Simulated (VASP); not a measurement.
Input:

```xyz
4
Lattice="1.9520 -3.3809 0.0000 1.9520 3.3809 0.0000 0.0000 0.0000 5.2829" Properties=species:S:1:pos:R:3 pbc="T T T"
Mn     1.9520     3.3809     2.6414
Mn     1.9520     3.3809     5.2829
Sb     1.9520     1.1270     1.3207
Sb     1.9520    -1.1270     3.9622
```
Starting moments (μB, in the order of the record's atoms Mn Mn Sb Sb): 2.1 2.1 -0.1 -0.1.

Calculation: LDA (Ceperley-Alder, Perdew-Zunger), VASP's LDA PAW potentials (set 64) (plane waves; VASP 6.6.1). Run with 520 eV cut-off, 10×10×7 Γ-centred mesh, tetrahedra with Blöchl corrections, potentials Mn_pv Sb.

The cores are frozen, which limits the accuracy of field gradients.

Q: Give the principal components of the electric field gradient (V/Å²) and the asymmetry η at each nucleus.

A: 
```
atom    Vxx    Vyy    Vzz     η
----  -----  -----  -----  ----
Mn1    28.4   28.4  -56.8  0.00
Mn2    28.4   28.4  -56.8  0.00
Sb3   -43.7  -43.7   87.4  0.00
Sb4   -43.7  -43.7   87.4  0.00
```

The compound is MnSb in the NiAs type structure. It was relaxed first, which changed the volume by -18 %.
